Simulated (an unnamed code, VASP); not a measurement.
# Ni (Ni(111)): VASP beside the unnamed code

Wanted: the spread between two codes on one cell, functional and k mesh.

Calculated with the unnamed code; plane waves, with VASP 6.6.1 beside it; single point at PBE, single point at LDA and single point at r2SCAN.

## 1. Set-up

The cell holds 7 atoms: 7 Ni. Cell: a = 2.489 Å, b = 2.489 Å, c = 30.194 Å, α = 90.0°, β = 90.0°, γ = 60.0°. Vacuum lies along c.

Structure file:

```xyz
7
Lattice="2.4890 0.0000 0.0000 1.2445 2.1556 0.0000 0.0000 0.0000 30.1936" Properties=species:S:1:pos:R:3
Ni    0.0000    0.0000    9.0000
Ni    1.2445    0.7185   11.0323
Ni    2.4890    1.4370   13.0645
Ni    0.0000    0.0000   15.0968
Ni    1.2445    0.7185   17.1291
Ni    2.4890    1.4370   19.1614
Ni    0.0000    0.0000   21.1936
```

## 2. VASP: single point, PBE

With cell and atoms fixed, the geometry can't cause a difference; cores, projectors, grids and the points listed under the comparison can.

Lines of VASP's logs that name or quote its potential files are left out.

Contents of INCAR:

```
SYSTEM = Ni
PREC = Normal
ENCUT = 350
EDIFF = 1E-06
NELM = 120
ISMEAR = 1
SIGMA = 0.1
LREAL = .FALSE.
ALGO = Normal
GGA = PE
NBANDS = 46
ISPIN = 2
MAGMOM = 1 1 1 1 1 1 1
LMAXMIX = 4
LORBIT = 11
LWAVE = .FALSE.
LCHARG = .FALSE.
KPAR = 4
IDIPOL = 3
LDIPOL = .TRUE.
DIPOL = 0.5 0.5 0.5
LVHAR = .TRUE.
LVACPOTAV = .TRUE.
```

Contents of POSCAR:

```
Ni
1.0
    2.4890158698      0.0000000000      0.0000000000
    1.2445079349      2.1555509736      0.0000000000
    0.0000000000      0.0000000000     30.1936376853
Ni
7
Direct
    0.0000000000      0.0000000000      0.2980760415
    0.3333333333      0.3333333333      0.3653840277
    0.6666666667      0.6666666667      0.4326920138
    0.0000000000      0.0000000000      0.5000000000
    0.3333333333      0.3333333333      0.5673079862
    0.6666666667      0.6666666667      0.6346159723
    0.0000000000      0.0000000000      0.7019239585
```

Contents of KPOINTS:

```
Automatic mesh
0
Gamma
6 6 1
0 0 0
```

The projector-augmented-wave data sets are Ni (PBE family, release 64).

Run with:

```sh
> mpirun -np 4 vasp_std
```

Numbers of over 12 decimals in the logs are rounded to 6 here.

The log of the run:

```text
[banner, memory and clock lines left out]
running    4 mpi-ranks, on    1 nodes
 distrk:  each k-point on    1 cores,    4 groups
 distr:  one band on    1 cores,    1 groups

 POSCAR found type information on POSCAR Ni
 POSCAR found :  1 types and       7 ions
 LDA part: xc-table for (Slater+PW92), standard interpolation
 POSCAR, INCAR and KPOINTS ok, starting setup
 FFT: planning ... GRIDC
 FFT: planning ... GRID_SOFT
 FFT: planning ... GRID
 WAVECAR not read
 entering main loop
       N       E                     dE             d eps       ncg     rms          rms(c)
DAV:   1     0.450365682362E+03    0.45037E+03   -0.25578E+04  1288   0.137E+03
DAV:   2    -0.790556594925E+01   -0.45827E+03   -0.43961E+03  1294   0.330E+02
DAV:   3    -0.433054177978E+02   -0.35400E+02   -0.33021E+02  1360   0.126E+02
DAV:   4    -0.439384976054E+02   -0.63308E+00   -0.62761E+00  1412   0.188E+01
DAV:   5    -0.439564471433E+02   -0.17950E-01   -0.17949E-01  1950   0.194E+00    0.258E+01
DAV:   6    -0.508634757132E+02   -0.69070E+01   -0.11970E+02  1448   0.159E+02    0.442E+01
DAV:   7    -0.536590596815E+02   -0.27956E+01   -0.12084E+02  1536   0.156E+02    0.374E+01
DAV:   8    -0.411916507344E+02    0.12467E+02   -0.17721E+01  1666   0.700E+01    0.225E+01
DAV:   9    -0.400821581847E+02    0.11095E+01   -0.15809E+01  1548   0.863E+01    0.284E+01
DAV:  10    -0.428592914902E+02   -0.27771E+01   -0.28436E+01  1574   0.871E+01    0.339E+01
DAV:  11    -0.362225958119E+02    0.66367E+01   -0.76571E+00  1510   0.566E+01    0.792E+00
DAV:  12    -0.365367973512E+02   -0.31420E+00   -0.27696E+00  1384   0.171E+01    0.419E+00
DAV:  13    -0.365795461547E+02   -0.42749E-01   -0.70941E-01  1484   0.123E+01    0.641E+00
DAV:  14    -0.364662930112E+02    0.11325E+00   -0.22004E-01  1364   0.607E+00    0.523E+00
[...]
DAV:  38    -0.371171025891E+02   -0.39126E-04   -0.24099E-06   880   0.136E-02    0.570E-03
DAV:  39    -0.371171298006E+02   -0.27212E-04   -0.13927E-06   864   0.114E-02    0.658E-03
DAV:  40    -0.371171414933E+02   -0.11693E-04   -0.72660E-07   840   0.950E-03    0.174E-03
DAV:  41    -0.371171496812E+02   -0.81879E-05   -0.70278E-07   846   0.670E-03    0.510E-03
DAV:  42    -0.371171555089E+02   -0.58276E-05   -0.33164E-07   810   0.525E-03    0.287E-03
DAV:  43    -0.371171583950E+02   -0.28862E-05   -0.18419E-07   762   0.279E-03    0.222E-03
DAV:  44    -0.371171598610E+02   -0.14660E-05   -0.89192E-08   778   0.246E-03    0.985E-04
DAV:  45    -0.371171602347E+02   -0.37368E-06   -0.25194E-08   746   0.175E-03
|                                                                             |
|           W    W    AA    RRRRR   N    N  II  N    N   GGGG   !!!           |
|           W    W   A  A   R    R  NN   N  II  NN   N  G    G  !!!           |
|           W    W  A    A  R    R  N N  N  II  N N  N  G       !!!           |
|           W WW W  AAAAAA  RRRRR   N  N N  II  N  N N  G  GGG   !            |
|           WW  WW  A    A  R   R   N   NN  II  N   NN  G    G                |
|           W    W  A    A  R    R  N    N  II  N    N   GGGG   !!!           |
|                                                                             |
|     Did not find any points to average over, which means that no vacuum     |
|     field-free region was found. Please increase the size of  your cell     |
|     in the dimension of the dipole correction to obtain accurate            |
|     workfunction values.                                                    |
|                                                                             |

   1 F= -.37117160E+02 E0= -.37116380E+02  d E =-.234158E-02  mag=     4.7233
```

Parts of OUTCAR (step 2):

```text
ion  position               nearest neighbor table
   1  0.000  0.000  0.298-   2 2.49   2 2.49   2 2.49
   2  0.333  0.333  0.365-   3 2.49   3 2.49   3 2.49   1 2.49   1 2.49   1 2.49
   3  0.667  0.667  0.433-   2 2.49   2 2.49   2 2.49   4 2.49   4 2.49   4 2.49
   4  0.000  0.000  0.500-   3 2.49   5 2.49   3 2.49   5 2.49   3 2.49   5 2.49
   5  0.333  0.333  0.567-   6 2.49   6 2.49   6 2.49   4 2.49   4 2.49   4 2.49
   6  0.667  0.667  0.635-   5 2.49   5 2.49   5 2.49   7 2.49   7 2.49   7 2.49
   7  0.000  0.000  0.702-   6 2.49   6 2.49   6 2.49

  LATTYP: Found a hexagonal cell.
 ALAT       =     2.4890158697
 C/A-ratio  =    12.1307533843

 Subroutine GETGRP returns: Found 12 space group operations
 (whereof 12 operations were pure point group operations)

The static configuration has the point symmetry D_3d.

 Found      7 irreducible k-points:

   k-points           NKPTS =      7   k-points in BZ     NKDIM =      7   number of bands    NBANDS=     46

   dimension x,y,z NGX =    12 NGY =   12 NGZ =  140
   dimension x,y,z NGXF=    24 NGYF=   24 NGZF=  280

   ENCUT  =  350.0 eV  25.72 Ry    5.07 a.u.   3.80  3.80 46.06*2*pi/ulx,y,z

   NELECT =      70.0000    total number of electrons

 k-points in reciprocal lattice and weights: Automatic mesh
   0.00000000  0.00000000  0.00000000       0.028
   0.16666667 -0.00000000  0.00000000       0.167
   0.33333333 -0.00000000  0.00000000       0.167
   0.50000000 -0.00000000  0.00000000       0.083
   0.33333333  0.16666667  0.00000000       0.167
   0.50000000  0.16666667  0.00000000       0.333
  -0.33333333  0.33333333  0.00000000       0.056

 dipolmoment           0.000000      0.000000     -0.000000 electrons x Angstroem

 average (electrostatic) potential at core
       1 -89.4066       2 -89.6388       3 -89.6133       4 -89.5640       5 -89.6133
       6 -89.6388       7 -89.4066

 E-fermi :   1.7379

 spin component 1
 k-point     1 :       0.0000    0.0000    0.0000
  band No.  band energies     occupation
    ...
     38       1.0245      1.00000
     39       1.0245      1.00000
     40       1.1113      1.00000
     41       1.1113      1.00000
     42       1.5376      1.00794
     43       1.8862     -0.02838
     44       6.4520      0.00000
     45       6.6322      0.00000
     46       7.2028      0.00000

 k-point     2 :       0.1667   -0.0000    0.0000
  band No.  band energies     occupation
    ...
     36       0.7989      1.00000
     37       0.9002      1.00000
     38       1.0330      1.00000
     39       1.1351      1.00000
     40       1.3541      1.00000
     41       2.2077     -0.00000
     42       3.3099     -0.00000
     43       4.0434      0.00000
     44       7.2773      0.00000
     45       7.5167      0.00000
    ...

 k-point     3 :       0.3333   -0.0000    0.0000
  band No.  band energies     occupation
    ...
     35       0.9457      1.00000
     36       1.0104      1.00000
     37       1.0615      1.00000
     38       1.1722      1.00000
     39       1.5229      1.00478
     40       2.7072     -0.00000
     41       4.1921      0.00000
     42       5.8634      0.00000
     43       7.3547      0.00000
     44       9.2136      0.00000
    ...

 k-point     4 :       0.5000   -0.0000    0.0000
  band No.  band energies     occupation
    ...
     31       1.2359      1.00000
     32       1.2540      1.00000
     33       1.3049      1.00000
     34       1.3082      1.00000
     35       1.3208      1.00000
     36       2.0149     -0.00032
     37       2.8474     -0.00000
     38       3.5432     -0.00000
     39       4.0129      0.00000
     40       4.2317      0.00000
    ...

 k-point     5 :       0.3333    0.1667    0.0000
  band No.  band energies     occupation
    ...
     35       0.9569      1.00000
     36       1.0015      1.00000
     37       1.0371      1.00000
     38       1.0729      1.00000
     39       1.4989      1.00187
     40       2.4131     -0.00000
     41       3.6931     -0.00000
     42       5.2138      0.00000
     43       6.4472      0.00000
     44       8.7839      0.00000
    ...

 k-point     6 :       0.5000    0.1667    0.0000
  band No.  band energies     occupation
    ...
     31       0.9554      1.00000
     32       1.1130      1.00000
     33       1.1306      1.00000
     34       1.1886      1.00000
     35       1.2658      1.00000
     36       2.7058     -0.00000
     37       2.8936     -0.00000
     38       3.2541     -0.00000
     39       3.9242      0.00000
     40       4.9532      0.00000
    ...

  Total       -2.0973230     -2.0973230     -1.0742934      0.0000000      0.0000000      0.0000000
  in kB      -20.7431405    -20.7431405    -10.6250773      0.0000000      0.0000000      0.0000000
  external PRESSURE =     -17.3704528 kB  Pullay stress =       0.0000000 kB

  energy-cutoff  :      350.00
  volume of cell :      161.99
      direct lattice vectors                 reciprocal lattice vectors
     2.489015870  0.000000000  0.000000000     0.401765217 -0.231959256  0.000000000
     1.244507935  2.155550974  0.000000000     0.000000000  0.463918512  0.000000000
     0.000000000  0.000000000 30.193637685     0.000000000  0.000000000  0.033119560

 POSITION                                       TOTAL-FORCE (eV/Angst)
 -----------------------------------------------------------------------------------
      0.00000      0.00000      9.00000         0.000000      0.000000      0.169188
      1.24451      0.71852     11.03227        -0.000000      0.000000     -0.129237
      2.48902      1.43703     13.06455         0.000000     -0.000000     -0.044116
      0.00000      0.00000     15.09682         0.000000      0.000000      0.000000
      1.24451      0.71852     17.12909        -0.000000     -0.000000      0.044116
      2.48902      1.43703     19.16136         0.000000     -0.000000      0.129237
      0.00000      0.00000     21.19364        -0.000000     -0.000000     -0.169188
 -----------------------------------------------------------------------------------
    total drift:                                0.000000      0.000000      0.000000

  FREE ENERGIE OF THE ION-ELECTRON SYSTEM (eV)
  ---------------------------------------------------
  free  energy   TOTEN  =       -37.1171602347 eV

  energy  without entropy=      -37.1148186554  energy(sigma->0) =      -37.11637971

 vacuum level on the upper side and lower side of the slab         6.827         6.827

 total charge
# of ion       s       p       d       tot
------------------------------------------
    1        0.493   0.380   8.286   9.160
    2        0.492   0.492   8.304   9.288
    3        0.501   0.494   8.302   9.298
    4        0.497   0.494   8.309   9.300
    5        0.501   0.494   8.302   9.298
    6        0.492   0.492   8.304   9.288
    7        0.493   0.380   8.286   9.160
--------------------------------------------------
tot          3.470   3.227  58.095  64.792

 magnetization (x)
# of ion       s       p       d       tot
------------------------------------------
    1       -0.001  -0.022   0.761   0.738
    2       -0.009  -0.030   0.742   0.703
    3       -0.006  -0.027   0.691   0.658
    4       -0.009  -0.031   0.668   0.628
    5       -0.006  -0.027   0.691   0.658
    6       -0.009  -0.030   0.742   0.703
    7       -0.001  -0.022   0.761   0.738
--------------------------------------------------
tot         -0.043  -0.189   5.056   4.825

[... 6 further parts left out ...]
```

The magnetic state follows from one typed start and may not be the lowest. LASPH is off, so gradient terms of the non-spherical density inside the spheres are left out; for open d or f shells this can shift gaps and moments.

[end of part 1 of 3]

[Lines on the potential files, build, host, timing and source positions are cut from VASP's logs without a mark.]

[Logs are printed without paths, hosts, clocks, repeated set-up lines and the standing remarks that a program may print on its own settings, such as how far it seeks lower states.]

[Hosts, paths, dates, database ids (printed as entryN), source tags and the programs' standing remarks are cut or masked in the printed files.]
